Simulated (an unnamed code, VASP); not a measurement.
# Cross-check of AgAu2 (Au-Ag-Au stack, (111) layers) between VASP and the unnamed code, part 2 of 2

Aim: how closely do two programs agree when they are given the same cell, functional and k mesh? The cell is taken from a series of runs on this material, whose earlier steps may have relaxed, scaled, displaced or heated it; both programs get it as it stands.

VASP 6.6.1 and the unnamed code.

So far: Set-up; VASP: zone-centre phonons, LDA.

### Step 3. The unnamed code: zone-centre phonons, LDA

Level of this step: the unnamed code beside VASP: Kohn-Sham DFT, plane waves, LDA (unnamed code).

The unnamed code runs on its PAW soft_1 files.

The same cell, functional (in two slightly different forms), mesh and smearing now go to the unnamed code, which takes its cutoff from its data sets.

The input, input.yaml:

```yaml
crystal:
  lattice:
    - [2.7529523431, -2.7479e-06, 0.0]
    - [-1.3764737918, 2.3841280385, 0.0]
    - [0.0, 0.0, 33.2454533171]
  atoms:
    - { symbol: Au, position: [0.0, 0.0, 0.1638489798] }
    - { symbol: Ag, position: [0.3333333333, 0.6666666667, 0.2364643648] }
    - { symbol: Au, position: [0.6666666667, 0.3333333333, 0.3090797497] }
  periodic: [true, true, false]
kpoints:
  mp_grid: { grid: [6, 6, 1] }
hamiltonian:
  xc: lda
  pseudopotentials: { kind: paw, paw: { folder: soft_1 }, xc_functional: pbe }
scf:
  occupations: { method: methfessel_paxton, width: 0.2 }
output:
  eigenvalues: true
phonons:
  method: dfpt
  qmesh: [2, 2, 1]
  temperatures: { t_max: 1000, t_step: 50 }
  qpath:
    path:
      - [0.0, 0.0, 0.0]
      - [0.5, 0.0, 0.0]
      - [0.33333333, 0.33333333, 0.0]
      - [0.0, 0.0, 0.0]
    npoints: 10
```

On the command line:

```sh
$ dft run input.yaml --threads 8 --pin off --max-ram 20480MiB --backend cpu --events-out ev --progress --plain --runs-dir out
```

Numbers of over 12 decimals in the logs are rounded to 6 here.

The log of the run:

```text
Warning: crystal.symmetry: narrowed to the stabiliser of the run's FFT grids — unitary ops 12 → 6. A phonons.method: dfpt run fills in the rows of the dynamical matrix that it does not solve by its symmetry operations, which is exact only for operations that map its FFT grids onto themselves: filled in by any other, the frequencies could depend on the order in which like atoms are typed, or, by more than the grids' own error, on where the crystal sits among the grids' points. Excluded: 6 operations. The run can therefore solve more perturbations, solve them on more k-points, or both, and cost more. [rest of the remark cut]
Engine: dft, aarch64-unknown-linux-gnu
Pseudopotentials: kind: paw
Pseudopotential: Au, paw, valence charge 19, recommended cutoff 420 eV (normal), soft_1/Au.paw
Pseudopotential: Ag, paw, valence charge 19, recommended cutoff 420 eV (normal), soft_1/Ag.paw
Functional definition: SPW92
  exchange = slater_x
  correlation = pw_c
Crystal: 3 atoms, lattice volume = 218.203 Å³
Basis set: ecut = 420 eV, 4269 PW (Γ), exchange–correlation on 40×40×450 points (8 copies of the dense FFT grid, shifted against one another)
Bands: 35, of which v1, the nominal top of the filled ones, is band 29 counted from 1 (28 counted from 0)
Symmetry: 12 space group operations
k-points: 7 of 36 (irreducible under 6 space group operations, time reversal used)
Non-local potential: Au, projectors of the file, l = 0: 3, l = 1: 2, l = 2: 2, l = 3: 1
Non-local potential: Ag, projectors of the file, l = 0: 3, l = 1: 2, l = 2: 2, l = 3: 1
PAW form: soft (Blöchl's): semilocal exchange-correlation on the pseudo side does not see the compensation charge
PAW frozen core: Au, regenerated for the run's functional, and the local potential with it (the file was generated under x = pbe(κ = 0.804, μ = 0.219515), c = pbe(β = 0.066725))
PAW frozen core: Ag, regenerated for the run's functional, and the local potential with it (the file was generated under x = pbe(κ = 0.804, μ = 0.219515), c = pbe(β = 0.066725))
PAW one-centre angular grid: Au, 590 points (default); XC on 64 Gauss nodes
PAW one-centre angular grid: Ag, 590 points (default); XC on 64 Gauss nodes
Initial density: superposition of atomic densities (neutral atoms: chi_scale 0, normalization atom)
Initial wavefunctions: pseudopotential atomic-orbital guess
Functional: x = slater, c = lda
SCF iter   1: F=—  HF=-33191.324151 eV  |F-HF|=—  |Δ(HF+E_count)|=         —  Δρ=4.09e-2  dr2=3.96e0  ethr=3.10e-3  ⟨swp⟩=14.9  Hψ=1808  notcnv=0
preconditioner: auto → LDOS  [metal: Δε(μ)=0.130 eV  Ē_g=9.273 eV  σ=0.200 eV  W_gap=0.49  n_scr=22 (ndim 8)  ℏωp=14.4 eV  f_vac=0.739  D(μ)=3.10/eV (n_scr^D=16)  β→1.0]
SCF iter   2: F=—  HF=-33190.852306 eV  |F-HF|=—  |Δ(HF+E_count)|=   4.72e-1  S|Δr|=    0.00e0  Δρ=3.66e-2  dr2=2.27e0  ethr=3.10e-3  ⟨swp⟩=3.3  Hψ=689  notcnv=0  defer=7
SCF iter   3: F=—  HF=-33190.191690 eV  |F-HF|=—  |Δ(HF+E_count)|=   6.61e-1  S|Δr|=    0.00e0  Δρ=6.80e-3  dr2=1.54e-1  ethr=3.10e-3  ⟨swp⟩=3.6  Hψ=731  notcnv=0  defer=9
SCF iter   4: F=—  HF=-33190.159894 eV  |F-HF|=—  |Δ(HF+E_count)|=   3.18e-2  S|Δr|=    0.00e0  Δρ=3.16e-3  dr2=5.31e-2  ethr=2.70e-4  ⟨swp⟩=3.0  Hψ=453  notcnv=0  defer=9
SCF iter   5: F=—  HF=-33190.154475 eV  |F-HF|=—  |Δ(HF+E_count)|=   5.42e-3  S|Δr|=    0.00e0  Δρ=1.28e-3  dr2=2.24e-2  ethr=9.32e-5  ⟨swp⟩=2.7  Hψ=432  notcnv=0  defer=9
SCF iter   6: F=—  HF=-33190.151294 eV  |F-HF|=—  |Δ(HF+E_count)|=   3.18e-3  S|Δr|=    0.00e0  Δρ=6.26e-4  dr2=2.70e-3  ethr=3.93e-5  ⟨swp⟩=2.3  Hψ=330  notcnv=0  defer=9
SCF iter   7: F=—  HF=-33190.150839 eV  |F-HF|=—  |Δ(HF+E_count)|=   4.55e-4  S|Δr|=    0.00e0  Δρ=2.63e-4  dr2=7.81e-4  ethr=4.73e-6  ⟨swp⟩=3.1  Hψ=494  notcnv=0  defer=9
SCF iter   8: F=—  HF=-33190.150769 eV  |F-HF|=—  |Δ(HF+E_count)|=   7.06e-5  S|Δr|=    0.00e0  Δρ=6.87e-5  dr2=1.02e-5  ethr=1.37e-6  ⟨swp⟩=3.1  Hψ=440  notcnv=0  defer=9
SCF iter   9: F=—  HF=-33190.150760 eV  |F-HF|=—  |Δ(HF+E_count)|=   8.61e-6  S|Δr|=    0.00e0  Δρ=1.75e-5  dr2=4.94e-7  ethr=1.79e-8  ⟨swp⟩=3.9  Hψ=609  notcnv=0  defer=9
SCF iter  10: F=—  HF=-33190.150755 eV  |F-HF|=—  |Δ(HF+E_count)|=   5.02e-6  S|Δr|=    0.00e0  Δρ=3.91e-6  dr2=1.33e-8  ethr=8.67e-10  ⟨swp⟩=3.4  Hψ=508  notcnv=0  defer=9
SCF iter  11: F=—  HF=-33190.150755 eV  |F-HF|=—  |Δ(HF+E_count)|=   2.17e-8  S|Δr|=    0.00e0  Δρ=1.01e-6  dr2=1.23e-9  ethr=2.34e-11  ⟨swp⟩=3.6  Hψ=581  notcnv=0  defer=9
SCF iter  12: F=—  HF=-33190.150755 eV  |F-HF|=—  |Δ(HF+E_count)|=   6.93e-9  S|Δr|=    0.00e0  Δρ=5.25e-7  dr2=5.39e-10  ethr=2.16e-12  ⟨swp⟩=3.1  Hψ=574  notcnv=0  defer=9
SCF iter  13: F=—  HF=-33190.150755 eV  |F-HF|=—  |Δ(HF+E_count)|=  9.97e-10  S|Δr|=    0.00e0  Δρ=1.51e-7  dr2=3.23e-11  ethr=1.00e-12  ⟨swp⟩=3.1  Hψ=514  notcnv=0  defer=9
SCF iter  14: F=-33190.150755 eV  HF=-33190.150755 eV  |F-HF|=6.18e-10  |Δ(HF+E_count)|=  6.77e-10  S|Δr|=    0.00e0  Δρ=4.38e-8  dr2=3.31e-12  ethr=1.00e-12  ⟨swp⟩=22.7  Hψ=2120  notcnv=0
SCF 1 converged in 14 iterations: F = -33190.150755 eV  dr2 = 3.31e-12
  greatest PAW one-centre occupation: 1.001 electrons in one spin orbital (limit 2), on the Au atom at site 2 (counted from 0), in its partial waves of l = 0
phonons: the bands overlap, so this run is a metal and interpolates without the dipole-dipole term. If the crystal is really an insulator or semiconductor, its LO-TO splitting is missing
NSCF: frozen V_eff on 7 k-points
NSCF: frozen V_eff on 20 k-points
DFPT response loops at q = (0, 0, 0) (fractional): preconditioner auto → none (partly filled bands, converged f_vac=0.738); β = 0.50; Broyden in place of MSR1
NSCF: frozen V_eff on 40 k-points
DFPT response loops at q = (0, -0.5, 0) (fractional): mixed as the last ones told, above
SCF converged after 14 iterations
Stability not checked: this state was not tested for a lower state beside it, because cold or Methfessel-Paxton smearing, or corrected tetrahedra, fill the levels in a way that the test cannot read (fill_not_monotonic; see scf.lower_state_search)
Free energy (F): -33190.150755 eV
Harris-Foulkes:  -33190.150755 eV  (|F-HF|=6.18e-10)
Internal energy: -33190.134362 eV  (E = F + TS)
E sigma→0 (E₀):  -33190.146657 eV
Entropy (-TS):   -0.016393 eV (-5.464 meV/atom)
Fermi energy:    -5.066698 eV
--- Per-component energies (eV) ---
  E_band       = -2076.844712
  E_kinetic    = 1624.826361
  E_local      = -273825.927532  (includes V_loc(G=0)·N_el)
  E_nonlocal   = 248.824542
  E_hartree    = 135952.177901
  E_xc         = -586.394302
  E_vxc        = -723.709684  (∫ρ·V_xc dr)
  E_paw        = -22718.897163  (= ΣΔE_a)
  E_vpaw       = -1305.217942  (= ΣTr[D̂ρ^β])
  E_aug_tail   = 0.003327  (compensation charges beyond the density's cutoff)
  E_ewald      = 126113.482205
  E_core_change = 1.770300  (= ΣΔE_core)
  E_smearing   = -0.016393  (= −TS)
  E_closure    = 0.000000  (closes the sum)
  Σ components = -33190.150755   (vs F -33190.150755, Δ=0.00e0)
--- Band table (eV; the first three rows and the last of 7) ---
  k-point 0: bands = [... 25 lower, -7.9744, -7.9744, -7.7784, -7.7784, -7.4251, -5.7012, -0.7661 (-0.7673°), -0.1784 (-0.2030°), ... 2 higher]
  k-point 1: bands = [... 25 lower, -8.9678, -8.5391, -8.0927, -7.8504, -6.1955, -3.8011, -0.2040 (-0.2046°), 0.5767 (0.5497°), ... 2 higher]
  k-point 2: bands = [... 25 lower, -8.0190, -7.8087, -7.7459, -7.7251, -4.5087, -0.8288, 1.5708 (1.5707°), 2.5758 (2.5743°), ... 2 higher]
  k-point 6: bands = [... 25 lower, -8.1258, -8.1258, -1.8789, -1.8789, -0.5047, 0.2479, 0.2479, 0.5160, ... 2 higher]
  ° read free of the cell's end (the report's vacuum.weakly_bound_levels)
--- Phonons (Γ-DFPT): 6 representative perturbations + reference (Σ response iterations 32) ---
  ASR residual: 6.137e-5 → 0.000e0 eV/Å²; symmetrization residual: 1.074e-4 eV/Å²
  The last average, over the group as it would stand without the narrowing to the FFT grids, took up to 1.562e-5 eV/Å² of the zone centre's force constants
  ASR residual per site (eV/Å²): 2.50e-5 6.14e-5 2.88e-5
  Γ frequencies (cm⁻¹): 0.00 0.00 0.00 21.99 21.99 55.79 55.79 57.14 145.56
--- Phonons (arbitrary-q DFPT): 2 irreducible q on the 2×2×1 mesh ---
  q = [0.0000, 0.0000, 0.0000] (star 1, of the zone-centre solve; hermiticity 1.63e-5, symmetrization 8.14e-6, taken by the last average 2.37e-6): -0.00 0.00 0.00 21.99 21.99 55.79 55.79 57.14 145.56
  q = [0.0000, -0.5000, 0.0000] (star 3, 9 solved perturbations in 159 linear systems a pass and spin channel, the states on 20 of 36 k-point pairs; hermiticity 2.99e-6, symmetrization 1.49e-6, taken by the last average 7.18e-7): 64.15 67.43 83.58 89.61 106.06 106.33 172.82 177.50 206.72
  sum rule: each row above includes the acoustic sum rule's correction from the zone centre's row sums; it moved no ω² by more than (0.39 cm⁻¹)²
  mesh force constants: q→R imaginary residual 9.85e-18; ASR residual 6.137e-5 → 0.000e0 eV/Å²; symmetrization residual 1.066e-14 eV/Å²
  interpolated dispersion: 31 rows × 9 modes
  density of states and harmonic sums: on the 26×26×1 q-mesh, interpolated from the force constants of a 2×2×1 supercell (no non-analytic term)
  largest difference from the sums on the solved wave vectors: F 1.12e-1 eV, S 1.74e-4 and C_V 6.20e-5 eV/K
  zero-point energy: 0.059350 eV/cell   skipped modes (ω ≤ 0): 6, of them read as no rigid motion or as one in doubt: 3 (2.663e-2 modes/cell left out, lowest -7.48 cm⁻¹)   left out of the sums: 3.45e-3 of the cell's modes: C_V's classical limit lies that fraction below 3 k_B per atom; for a crystal, a wire or a layer, F and S can be off by more, and a phonons.interpolated_qmesh denser along its periods is the remedy for the sampling
```

Elapsed: 34 s, on 8 threads of Arm Neoverse V2, shared host; peak memory 1.1 GiB.

### Step 4. Differences

Known differences besides the potentials themselves: the unnamed code cuts the interaction across the vacuum, VASP repeats the sheet without a dipole correction; VASP's run holds the zone centre alone; the data sets hold 57 valence electrons in the unnamed code (on its PAW soft_1 files) and 33 in VASP; the cutoff is 420 eV in the unnamed code and 500 eV in VASP; VASP's log shows a relativistic correction to its local exchange, the unnamed code's none. Total energies have different zeros and are not compared.

Compared:

| quantity | unnamed code | VASP | difference |
| --- | --- | --- | --- |
| optical mode 1 to 2 (cm⁻¹) | 22.0 | 22.3 | -0.3 |
| optical mode 3 to 4 (cm⁻¹) | 55.8 | 56.0 | -0.40 % |
| optical mode 5 (cm⁻¹) | 57.1 | 60.9 | -6.24 % |
| optical mode 6 (cm⁻¹) | 145.6 | 145.6 | -0.03 % |

Modes are paired by rising frequency, not by their patterns, so a pair may set unlike modes beside each other; they are those without the splitting of longitudinal modes. Where the cell holds vacuum, a pressure given here is an average over it and none of the material.

### Step 5. Results

- r.m.s. difference of the optical zone-centre modes, each program's sorted by frequency (zone-centre phonons, LDA): 1.6 cm⁻¹
- difference in optical mode 5 (zone-centre phonons, LDA): -6.2 %

The r.m.s. difference of the optical zone-centre modes, each program's sorted by frequency is 1.6 cm⁻¹ (zone-centre phonons, LDA). The data sets hold unlike numbers of valence electrons (57 in the unnamed code and 33 in VASP), so part of the differences may come from the potentials. Among the rows given in per cent, the largest difference of the zone-centre phonons, LDA pair is in optical mode 5, -6.2 %. How closely two codes agree says nothing of how well the functional describes the real material.

[Lines on the potential files, build, host, timing and source positions are cut from VASP's logs without a mark.]

[Logs are printed without paths, hosts, clocks, repeated set-up lines and the standing remarks that a program may print on its own settings, such as how far it seeks lower states.]

[Hosts, paths, dates, database ids (printed as entryN), source tags and the programs' standing remarks are cut or masked in the printed files.]

[VASP runs that did not converge can be left out without a line of their own.]
